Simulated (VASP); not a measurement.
These are LDA (Ceperley-Alder, Perdew-Zunger), VASP's LDA PAW potentials (set 64) (plane waves; VASP) values and carry that method's errors.

The input files of a VASP run:

File KPOINTS:
```
Automatic mesh
0
G
9 9 5
```

### POSCAR
```
Mg3Sb2
1
    1.9729780347    -3.4173122937    -0.0000000000
    1.9729780347     3.4173122937     0.0000000000
    0.0000000000     0.0000000000     6.1936072726
Mg Sb
3 2
Direct
  0.0000000000   1.0000000000   1.0000000000
  0.3333330000   0.6666670000   0.6255693498
  0.6666670000   0.3333330000   0.3744306502
  0.3333330000   0.6666670000   0.2085393414
  0.6666670000   0.3333330000   0.7914606586
```

INCAR:
```
# general
SYSTEM  = Mg3Sb2
PREC    = Accurate
ENCUT   = 500
LREAL   = .FALSE.
LASPH   = .TRUE.

# electronic loop
EDIFF   = 1E-6
NELM    = 100
ALGO    = Normal
LMAXMIX = 4

# smearing
ISMEAR  = 1
SIGMA   = 0.1

# ions
IBRION  = 2
NSW     = 40
ISIF    = 3
EDIFFG  = -0.02
PSTRESS = 450

# output
LWAVE   = .FALSE.
LCHARG  = .FALSE.
```

POTCAR, in this order: Mg Sb (LDA.64 set). Program: vasp_std.

The resulting files:

OUTCAR:
```
 ion  position               nearest neighbor table
   1  0.000  0.000  0.000-   5 2.62   4 2.62   5 2.62   4 2.62   4 2.62   5 2.62   3 3.25   2 3.25
                             2 3.25   3 3.25   2 3.25   3 3.25
   2  0.333  0.667  0.626-   5 2.50   5 2.50   5 2.50   4 2.58   3 2.76   3 2.76   3 2.76   1 3.25
                             1 3.25   1 3.25   4 3.61
   3  0.667  0.333  0.374-   4 2.50   4 2.50   4 2.50   5 2.58   2 2.76   2 2.76   2 2.76   1 3.25
                             1 3.25   1 3.25   5 3.61
   4  0.333  0.667  0.209-   3 2.50   3 2.50   3 2.50   2 2.58   1 2.62   1 2.62   1 2.62   5 3.44
                             5 3.44   5 3.44   2 3.61
   5  0.667  0.333  0.791-   2 2.50   2 2.50   2 2.50   3 2.58   1 2.62   1 2.62   1 2.62   4 3.44
                             4 3.44   4 3.44   3 3.61
  LATTYP: Found a hexagonal cell.
 ALAT       =     3.9459682764
 C/A-ratio  =     1.5696039194
 Subroutine PRICEL returns:
 Original cell was already a primitive cell.
 Subroutine GETGRP returns: Found 12 space group operations
The static configuration has the point symmetry D_3d.
The dynamic configuration has the point symmetry D_3d.
 Subroutine INISYM returns: Found 12 space group operations
 Subroutine IBZKPT returns following result:
 Found     50 irreducible k-points:

 Following reciprocal coordinates:
            Coordinates               Weight
...
```

**OSZICAR**
```
       N       E                     dE             d eps       ncg     rms          rms(c)
DAV:   1     0.670780423616E+02    0.67078E+02   -0.55073E+03  1200   0.103E+03
DAV:   2    -0.914191049585E+01   -0.76220E+02   -0.71037E+02  1472   0.162E+02
DAV:   3    -0.135709239588E+02   -0.44290E+01   -0.42432E+01  1532   0.429E+01
DAV:   4    -0.136434408064E+02   -0.72517E-01   -0.72476E-01  1444   0.581E+00
DAV:   5    -0.136444087623E+02   -0.96796E-03   -0.96785E-03  1464   0.784E-01    0.633E+00
DAV:   6    -0.131498227580E+02    0.49459E+00   -0.47403E-01  1252   0.366E+00    0.411E+00
DAV:   7    -0.130060796839E+02    0.14374E+00   -0.39817E-01  1340   0.344E+00    0.122E+00
DAV:   8    -0.130009381908E+02    0.51415E-02   -0.16785E-02  1352   0.911E-01    0.112E-01
DAV:   9    -0.130005982856E+02    0.33991E-03   -0.18019E-03  1424   0.280E-01    0.301E-02
DAV:  10    -0.130006028275E+02   -0.45419E-05   -0.94759E-05  1448   0.688E-02    0.830E-03
DAV:  11    -0.130006025367E+02    0.29073E-06   -0.36244E-06  1404   0.137E-02
   1 F= 0.10456940E+02 E0= 0.10457137E+02  d E =0.104569E+02
```

### OUTCAR
```
------------------------ aborting loop because EDIFF is reached ----------------------------------------
  FORCE on cell =-STRESS in cart. coord.  units (eV):
  Direction    XX          YY          ZZ          XY          YZ          ZX
  --------------------------------------------------------------------------------------
  Total       23.4550903     23.4552838     23.5322770      0.0000000      0.0000000      0.0000000
  in kB      449.9529594    449.9566712    451.4336776      0.0000000      0.0000000      0.0000000
  external PRESSURE =       0.4477694 kB  Pullay stress =     450.0000000 kB
  volume of cell :       83.52
      direct lattice vectors                 reciprocal lattice vectors
     1.972978035 -3.417312294  0.000000000     0.253424007 -0.146313815  0.000000000
     1.972978035  3.417312294  0.000000000     0.253424007  0.146313815  0.000000000
     0.000000000  0.000000000  6.193607273     0.000000000  0.000000000  0.161456798
 POSITION                                       TOTAL-FORCE (eV/Angst)
 -----------------------------------------------------------------------------------
      0.00000      0.00000      0.00000        -0.000000      0.000000      0.000000
      1.97298      1.13911      3.87453         0.000000     -0.000000     -0.000452
      1.97298     -1.13911      2.31908         0.000000      0.000000      0.000452
      1.97298      1.13911      1.29161         0.000000     -0.000000     -0.004472
      1.97298     -1.13911      4.90200        -0.000000      0.000000      0.004472
 -----------------------------------------------------------------------------------
    total drift:                               -0.000000     -0.000000      0.000000
  FREE ENERGIE OF THE ION-ELECTRON SYSTEM (eV)
  ---------------------------------------------------
  free  energy   TOTEN  =       -13.0006025367 eV

  energy  without entropy=      -13.0000106730  energy(sigma->0) =      -13.00040525
  enthalpy is  TOTEN    =        10.4569398725 eV   P V=       23.4575424093

 reached required accuracy - stopping structural energy minimisation
```
(Selected blocks of OUTCAR.)

The compound is Mg3Sb2 in the a-la2o3 structure. It was relaxed first under an external pressure of 45 GPa.
